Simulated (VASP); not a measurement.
# VASP 6.6.1, PBE single-point calculation, LaYN2 (strained ordered alloy on wurtzite lattice)

INCAR

```
LREAL = .FALSE.
LASPH = .TRUE.
NBANDS = 24
IBRION = -1
GGA = PE
PREC = Accurate
SIGMA = 0.02
LCHARG = .TRUE.
ISMEAR = -1
LELF = .TRUE.
EDIFF = 1E-7
NSW = 0
LWAVE = .FALSE.
NELM = 120
ENCUT = 520
ISIF = 2
```

KPOINTS

```
KPOINTS created by Atomic Simulation Environment
0
Gamma
12 12 6
0 0 0
```

KPOINTS_OPT

```
special points
6
Reciprocal
0.0000000000 0.0000000000 0.0000000000 1
0.5000000000 0.0000000000 0.0000000000 1
0.3333333333 0.3333333333 0.0000000000 1
0.0000000000 0.0000000000 0.5000000000 1
0.5000000000 0.0000000000 0.5000000000 1
0.3333333333 0.3333333333 0.5000000000 1
```

POSCAR

```
Y  La N
 1.0000000000000000
     4.1111094705047391   -0.0000000000288674    0.0000000000000000
    -2.0555547352273691    3.5603252392103295    0.0000000000000000
     0.0000000000000000    0.0000000000000000    5.5434409721000000
 Y   La  N
   1   1   2
Cartesian
  0.0000000000166667  2.3735501594639303 -0.1306503205538114
  2.0555547352607033  1.1867750797175316  2.5648506913822122
  0.0000000000166667  2.3735501594639303  2.1321676657336996
  2.0555547352607033  1.1867750797175316  5.1346536646128982
```

VASP ran with the recommended PBE PAW datasets (32 valence electrons in the cell).

Command

```
mpirun -np 1 vasp_std
```

OSZICAR

```
N       E                     dE             d eps       ncg     rms          rms(c)
DAV:   1     0.297050780463E+03    0.29705E+03   -0.13520E+04  4992   0.177E+03
DAV:   2     0.172715997560E+02   -0.27978E+03   -0.24855E+03  5624   0.336E+02
DAV:   3    -0.380238356133E+02   -0.55295E+02   -0.52361E+02  7560   0.146E+02
DAV:   4    -0.414847711918E+02   -0.34609E+01   -0.34458E+01  8408   0.326E+01
DAV:   5    -0.417015242049E+02   -0.21675E+00   -0.21668E+00  7088   0.801E+00    0.293E+01
DAV:   6    -0.341823232490E+02    0.75192E+01   -0.66387E+01  7144   0.386E+01    0.309E+01
DAV:   7    -0.337698733621E+02    0.41245E+00   -0.66236E+00  8456   0.181E+01    0.190E+01
DAV:   8    -0.337307731199E+02    0.39100E-01   -0.17314E+00  8240   0.852E+00    0.274E+00
DAV:   9    -0.336906285491E+02    0.40145E-01   -0.42124E-01  8072   0.342E+00    0.921E-01
DAV:  10    -0.336878028253E+02    0.28257E-02   -0.33309E-02  7568   0.134E+00    0.490E-01
DAV:  11    -0.336884743960E+02   -0.67157E-03   -0.13206E-02  8760   0.739E-01    0.197E-01
DAV:  12    -0.336881634817E+02    0.31091E-03   -0.36094E-03  7528   0.381E-01    0.865E-02
DAV:  13    -0.336882512942E+02   -0.87812E-04   -0.37459E-04  7192   0.137E-01    0.287E-02
DAV:  14    -0.336882722795E+02   -0.20985E-04   -0.22044E-04  7248   0.709E-02    0.179E-02
DAV:  15    -0.336882713688E+02    0.91066E-06   -0.41437E-05  8424   0.383E-02    0.119E-02
DAV:  16    -0.336882715375E+02   -0.16868E-06   -0.76138E-06  7112   0.150E-02    0.351E-03
DAV:  17    -0.336882715584E+02   -0.20919E-07   -0.13389E-06  8232   0.688E-03    0.183E-03
DAV:  18    -0.336882715912E+02   -0.32790E-07   -0.58905E-08  4688   0.226E-03
   1 F= -.33688272E+02 E0= -.33688272E+02  d E =-.543348E-13
       N       E                     dE             ncg
DAV:   1     0.555211290844E+04   -0.42262E+04      312
DAV:   2     0.401042643704E+04   -0.15417E+04      320
DAV:   3     0.372908561013E+04   -0.28134E+03      464
DAV:   4     0.370662075673E+04   -0.22465E+02      512
DAV:   5     0.370467105553E+04   -0.19497E+01      448
DAV:   6     0.370451755868E+04   -0.15350E+00      472
DAV:   7     0.370451088087E+04   -0.66778E-02      464
DAV:   8     0.370451040319E+04   -0.47769E-03      488
DAV:   9     0.370451038589E+04   -0.17292E-04      448
DAV:  10     0.370451038423E+04   -0.16608E-05      480
DAV:  11     0.370451038417E+04   -0.63473E-07      320
```

From OUTCAR

```
k-points           NKPTS =    100   k-points in BZ     NKDIM =    100   number of bands    NBANDS=     24

   NELECT =      32.0000    total number of electrons

   dimension x,y,z NGX =    32 NGY =   32 NGZ =   42
   dimension x,y,z NGXF=    64 NGYF=   64 NGZF=   84

  energy-cutoff  :      520.00
  volume of cell :       81.14
      direct lattice vectors                 reciprocal lattice vectors
     4.111109471 -0.000000000  0.000000000     0.243243340  0.140436608  0.000000000
    -2.055554735  3.560325239  0.000000000     0.000000000  0.280873216  0.000000000
     0.000000000  0.000000000  5.543440972     0.000000000  0.000000000  0.180393370

 k-points in reciprocal lattice and weights: KPOINTS created by Atomic Simulation Env
   0.00000000  0.00000000  0.00000000       0.001
   0.08333333  0.00000000  0.00000000       0.007
   0.16666667  0.00000000  0.00000000       0.007
   0.25000000  0.00000000  0.00000000       0.007
   0.33333333 -0.00000000  0.00000000       0.007
   0.41666667  0.00000000  0.00000000       0.007
   0.50000000  0.00000000  0.00000000       0.003
   0.08333333  0.08333333  0.00000000       0.007
   ...

 E-fermi :   4.6710

 k-point     1 :       0.0000    0.0000    0.0000
  band No.  band energies     occupation
      1     -36.5819      2.00000
      2     -26.3166      2.00000
      3     -16.8118      2.00000
      4     -16.5412      2.00000
      5     -16.5412      2.00000
      6     -10.3267      2.00000
      7      -9.9903      2.00000
      8      -9.9903      2.00000
      9      -7.4867      2.00000
     10      -7.1939      2.00000
     11       2.3690      2.00000
     12       2.3690      2.00000
     13       2.9564      2.00000
     14       2.9564      2.00000
     15       3.3195      2.00000
     16       4.1318      2.00000
     17       5.9794      0.00000
     18       7.5158      0.00000
     19       7.5158      0.00000
     20       8.0961      0.00000
     21       8.6813      0.00000
     22       8.6813      0.00000
     23       8.6874      0.00000
     24       8.7873      0.00000

 k-point     2 :       0.0833    0.0000    0.0000
  band No.  band energies     occupation
      1     -36.5812      2.00000
      2     -26.3120      2.00000
      3     -16.8098      2.00000
      4     -16.5568      2.00000
      5     -16.5441      2.00000
      6     -10.3443      2.00000
      7     -10.1079      2.00000
      8     -10.0034      2.00000
      9      -7.3917      2.00000
     10      -7.1113      2.00000
     11       2.3180      2.00000
     12       2.4440      2.00000
     13       2.9272      2.00000
     14       3.0150      2.00000
     15       3.3129      2.00000
     16       4.1205      2.00000
     17       6.1754      0.00000
     18       7.4155      0.00000
     19       7.4613      0.00000
     20       8.1204      0.00000
     21       8.6154      0.00000
     22       8.6840      0.00000
     23       8.7686      0.00000
     24       8.7822      0.00000

 k-point     3 :       0.1667    0.0000    0.0000
  band No.  band energies     occupation
      1     -36.5794      2.00000
      2     -26.2996      2.00000
      3     -16.8044      2.00000
      4     -16.5992      2.00000
      5     -16.5521      2.00000
      6     -10.5245      2.00000
      7     -10.2386      2.00000
      8     -10.0386      2.00000
      9      -7.2318      2.00000
     10      -6.8504      2.00000
     11       2.2315      2.00000
     12       2.6517      2.00000
     13       2.8764      2.00000
     14       3.1815      2.00000
     15       3.2920      2.00000
     16       4.0866      2.00000
     17       6.6229      0.00000
     18       7.2048      0.00000
     19       7.3428      0.00000
     20       8.1305      0.00000
     21       8.6227      0.00000
     22       8.6893      0.00000
     23       8.7694      0.00000
     24       8.8084      0.00000

 k-point     4 :       0.2500    0.0000    0.0000
  band No.  band energies     occupation
      1     -36.5769      2.00000
      2     -26.2825      2.00000
      3     -16.7970      2.00000
      4     -16.6560      2.00000
      5     -16.5629      2.00000
      6     -10.8583      2.00000
      7     -10.2469      2.00000
      8     -10.0860      2.00000
      9      -7.0842      2.00000
     10      -6.5202      2.00000
     11       2.2121      2.00000
     12       2.8362      2.00000
     13       2.9409      2.00000
     14       3.2934      2.00000
     15       3.4262      2.00000
     16       4.0446      2.00000
     17       6.7684      0.00000
     18       7.2477      0.00000
     19       7.2695      0.00000
     20       8.1210      0.00000
     21       8.6721      0.00000
     22       8.6917      0.00000
     23       8.7557      0.00000
     24       8.8467      0.00000

 k-point     5 :       0.3333   -0.0000    0.0000
  band No.  band energies     occupation
      1     -36.5744      2.00000
      2     -26.2652      2.00000
      3     -16.7897      2.00000
      4     -16.7115      2.00000
      5     -16.5737      2.00000
      6     -11.1535      2.00000
      7     -10.2372      2.00000
      8     -10.1324      2.00000
      9      -6.9550      2.00000
     10      -6.2455      2.00000
     11       2.2895      2.00000
     12       2.7783      2.00000
     13       3.2332      2.00000
     14       3.3867      2.00000
     15       3.6963      2.00000
     16       4.0234      2.00000
     17       6.5842      0.00000
     18       7.2385      0.00000
     19       7.4814      0.00000
     20       8.0702      0.00000
     21       8.6843      0.00000
     22       8.7148      0.00000
     23       8.7470      0.00000
     24       8.8674      0.00000

 k-point     6 :       0.4167    0.0000    0.0000
  band No.  band energies     occupation
      1     -36.5726      2.00000
      2     -26.2525      2.00000
      3     -16.7847      2.00000
      4     -16.7512      2.00000
      5     -16.5816      2.00000
      6     -11.3479      2.00000
      7     -10.2278      2.00000
      8     -10.1658      2.00000
      9      -6.8655      2.00000
     10      -6.0750      2.00000
     11       2.4167      2.00000
     12       2.6956      2.00000
     13       3.4460      2.00000
     14       3.5328      2.00000
     15       3.9140      2.00000
     16       4.0448      2.00000
     17       6.5006      0.00000
     18       7.3091      0.00000
     19       7.3528      0.00000
     20       8.0092      0.00000
     21       8.6674      0.00000
     22       8.7380      0.00000
     23       8.7452      0.00000
     24       8.8201      0.00000

 k-point     7 :       0.5000    0.0000    0.0000
  band No.  band energies     occupation
      1     -36.5719      2.00000
      2     -26.2479      2.00000
      3     -16.7833      2.00000
      4     -16.7651      2.00000
      5     -16.5845      2.00000
      6     -11.4153      2.00000
      7     -10.2242      2.00000
      8     -10.1780      2.00000
      9      -6.8336      2.00000
     10      -6.0183      2.00000
     11       2.4980      2.00000
     12       2.6372      2.00000
     13       3.5228      2.00000
     14       3.5989      2.00000
     15       3.9987      2.00000
     16       4.0721      2.00000
     17       6.5199      0.00000
     18       7.1612      0.00000
     19       7.3595      0.00000
     20       8.0060      0.00000
     21       8.6572      0.00000
     22       8.7439      0.00000
     23       8.7456      0.00000
     24       8.7790      0.00000

 k-point     8 :       0.0833    0.0833    0.0000
  band No.  band energies     occupation
      1     -36.5799      2.00000
      2     -26.3035      2.00000
      3     -16.8061      2.00000
      4     -16.5852      2.00000
      5     -16.5502      2.00000
      6     -10.4469      2.00000
      7     -10.2218      2.00000
      8     -10.0312      2.00000
      9      -7.2732      2.00000
     10      -6.9333      2.00000
     11       2.2514      2.00000
     12       2.5838      2.00000
     13       2.8923      2.00000
     14       3.1237      2.00000
     15       3.2996      2.00000
     16       4.0978      2.00000
     17       6.5002      0.00000
     18       7.2891      0.00000
     19       7.3318      0.00000
     20       8.1526      0.00000
     21       8.6019      0.00000
     22       8.6928      0.00000
     23       8.7719      0.00000
     24       8.8016      0.00000

 ...

  Total       -1.5580725     -1.5580725     -0.9269151     -0.0000000      0.0000000     -0.0000000
  in kB      -30.7659346    -30.7659346    -18.3030057     -0.0000000      0.0000000     -0.0000000
  external PRESSURE =     -26.6116250 kB  Pullay stress =       0.0000000 kB

 POSITION                                       TOTAL-FORCE (eV/Angst)
 -----------------------------------------------------------------------------------
      0.00000      2.37355      5.41279        -0.000000      0.000000      0.000679
      2.05555      1.18678      2.56485        -0.000000      0.000000      0.021748
      0.00000      2.37355      2.13217         0.000000     -0.000000     -0.000508
      2.05555      1.18678      5.13465        -0.000000     -0.000000     -0.021919
 -----------------------------------------------------------------------------------
    total drift:                                0.000000     -0.000000     -0.000141

  FREE ENERGIE OF THE ION-ELECTRON SYSTEM (eV)
  ---------------------------------------------------
  free  energy   TOTEN  =       -33.6882715912 eV

  energy  without entropy=      -33.6882715912  energy(sigma->0) =      -33.68827159
```

* gap between bands v and c: 1.83 eV
* least direct gap: 1.85 eV
* pressure: -2.7 GPa
* largest force: 0.02 eV/Å

Band v is the last that the valence electrons fill when counted band by band, and c is the next.

The run took about 4.7 min on one core of a shared host (Intel Xeon Platinum 8488C) and held 0.45 GiB at most.
